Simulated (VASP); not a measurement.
Computed with PBE GGA, VASP's PBE PAW potentials (set 64) (plane waves; VASP).

VASP input:

INCAR:
```
! general
SYSTEM   =  Ni
PREC     =  Accurate
ENCUT    =  400
LREAL    =  .False.
LASPH    =  .True.

! electronic loop
EDIFF    =  1E-6
NELM     =  100
ALGO     =  Normal
LMAXMIX  =  4

! smearing
ISMEAR   =  0
SIGMA    =  0.05

! functional
GGA      =  PE

! spin
ISPIN    =  2
MAGMOM   =  0.6 -0.6

! ions
ISIF     =  2

! output
LWAVE    =  .False.
LCHARG   =  .False.
LORBIT   =  11
```

KPOINTS:
```
Automatic mesh
0
Gamma
9 18 18
0 0 0
```

POSCAR:
```
Ni
1
    0.0000000000     3.5126729369     3.5126729369
    1.7563364685     0.0000000000     1.7563364685
    1.7563364685     1.7563364685    -0.0000000000
Ni
2
Direct
  0.0000000000   0.0000000000   0.0000000000
  0.5000000000   0.0000000000   0.0000000000
```

POTCAR, in this order: Ni (PBE.64 set). Program: vasp_std.

The resulting files:

### OUTCAR
```
 ion  position               nearest neighbor table
   1  0.000  0.000  0.000-   2 2.48   2 2.48   2 2.48   2 2.48   2 2.48   2 2.48
   2  0.500  0.000  0.000-   1 2.48   1 2.48   1 2.48   1 2.48   1 2.48   1 2.48
  LATTYP: Found a trigonal (rhomboedric) cell.
 ALAT       =     4.3021281643
 COS(alpha) =     0.8333333333
 Subroutine PRICEL returns following result:
  LATTYP: Found a face centered cubic cell.
 ALAT       =     3.5126729370
 Subroutine GETGRP returns: Found 12 space group operations
The static configuration has the point symmetry D_3d.
The dynamic configuration has the point symmetry D_3d.
The overall configuration has the point symmetry D_3d.
 Subroutine INISYM returns: Found 12 space group operations
 Subroutine IBZKPT returns following result:
 Found    290 irreducible k-points:

 Following reciprocal coordinates:
            Coordinates               Weight
  0.000000  0.000000  0.000000      1.000000
  0.111111  0.000000  0.000000      2.000000
  0.222222  0.000000  0.000000      2.000000
  0.333333  0.000000  0.000000      2.000000
  0.444444  0.000000  0.000000      2.000000
  0.000000  0.055556  0.000000      6.000000
  0.111111  0.055556  0.000000      6.000000
  0.222222  0.055556  0.000000      6.000000
  0.333333  0.055556  0.000000      6.000000
  0.444444  0.055556  0.000000      6.000000
 -0.444444  0.055556  0.000000      6.000000
 -0.333333  0.055556  0.000000      6.000000
 -0.222222  0.055556  0.000000      6.000000
 -0.111111  0.055556  0.000000      6.000000
  0.000000  0.111111  0.000000      6.000000
  0.111111  0.111111  0.000000      6.000000
  0.222222  0.111111  0.000000      6.000000
  0.333333  0.111111  0.000000      6.000000
  0.444444  0.111111  0.000000      6.000000
 -0.444444  0.111111  0.000000      6.000000
 -0.333333  0.111111  0.000000      6.000000
...
```

### OSZICAR
```
       N       E                     dE             d eps       ncg     rms          rms(c)
DAV:   1     0.807415000115E+02    0.80742E+02   -0.80623E+03 17070   0.167E+03
DAV:   2    -0.108184368517E+02   -0.91560E+02   -0.87747E+02 16264   0.275E+02
DAV:   3    -0.128816365121E+02   -0.20632E+01   -0.20064E+01 18694   0.590E+01
DAV:   4    -0.129058046251E+02   -0.24168E-01   -0.24162E-01 23038   0.508E+00
DAV:   5    -0.129060996938E+02   -0.29507E-03   -0.29506E-03 19224   0.464E-01    0.139E+01
DAV:   6    -0.115397325652E+02    0.13664E+01   -0.16138E+01 16894   0.859E+01    0.841E+00
DAV:   7    -0.108758793068E+02    0.66385E+00   -0.29707E+00 16924   0.350E+01    0.253E+00
DAV:   8    -0.108460984451E+02    0.29781E-01   -0.24964E-02 25286   0.261E+00    0.103E+00
DAV:   9    -0.108424965095E+02    0.36019E-02   -0.15615E-03 24350   0.610E-01    0.354E-01
DAV:  10    -0.108413706055E+02    0.11259E-02   -0.61748E-04 25576   0.514E-01    0.589E-02
DAV:  11    -0.108413883724E+02   -0.17767E-04   -0.58670E-05 19574   0.138E-01    0.283E-02
DAV:  12    -0.108413854018E+02    0.29706E-05   -0.12141E-05 22884   0.641E-02    0.154E-02
DAV:  13    -0.108413871385E+02   -0.17367E-05   -0.15285E-06  9578   0.224E-02    0.829E-03
DAV:  14    -0.108413866804E+02    0.45806E-06   -0.11221E-06  8990   0.231E-02
   1 F= -.10841387E+02 E0= -.10837755E+02  d E =-.726410E-02  mag=    -0.0000
```

OUTCAR:
```
------------------------ aborting loop because EDIFF is reached ----------------------------------------
  FORCE on cell =-STRESS in cart. coord.  units (eV):
  Direction    XX          YY          ZZ          XY          YZ          ZX
  --------------------------------------------------------------------------------------
  Total       -0.0751550     -0.0751550     -0.0751550     -0.0376743      0.0376743     -0.0376743
  in kB       -5.5562932     -5.5562932     -5.5562932     -2.7853070      2.7853070     -2.7853070
  external PRESSURE =      -5.5562932 kB  Pullay stress =       0.0000000 kB
  volume of cell :       21.67
      direct lattice vectors                 reciprocal lattice vectors
     0.000000000  3.512672937  3.512672937    -0.142341746  0.142341746  0.142341746
     1.756336469  0.000000000  1.756336469     0.284683493 -0.284683493  0.284683493
     1.756336469  1.756336469  0.000000000     0.284683493  0.284683493 -0.284683493
 POSITION                                       TOTAL-FORCE (eV/Angst)
 -----------------------------------------------------------------------------------
      0.00000      0.00000      0.00000        -0.000000      0.000000      0.000000
      0.00000      1.75634      1.75634         0.000000     -0.000000     -0.000000
 -----------------------------------------------------------------------------------
    total drift:                               -0.000000     -0.000000      0.000000
  FREE ENERGIE OF THE ION-ELECTRON SYSTEM (eV)
  ---------------------------------------------------
  free  energy   TOTEN  =       -10.8413866804 eV

  energy  without entropy=      -10.8341225809  energy(sigma->0) =      -10.83775463

 total charge

# of ion       s       p       d       tot
------------------------------------------
    1        0.496   0.497   8.323   9.316
    2        0.496   0.497   8.323   9.316
--------------------------------------------------
tot          0.992   0.994  16.647  18.633

 magnetization (x)

# of ion       s       p       d       tot
------------------------------------------
    1       -0.001   0.000   0.274   0.272
    2        0.001  -0.000  -0.274  -0.272
--------------------------------------------------
tot          0.000   0.000   0.000   0.000
```
(Selected blocks of OUTCAR.)

The crystal is Ni in the fcc structure, run here in an antiferromagnetic order. This is not its ground state, which is ferromagnetic. The lattice was relaxed beforehand and held fixed in this run, where it is still under stress.
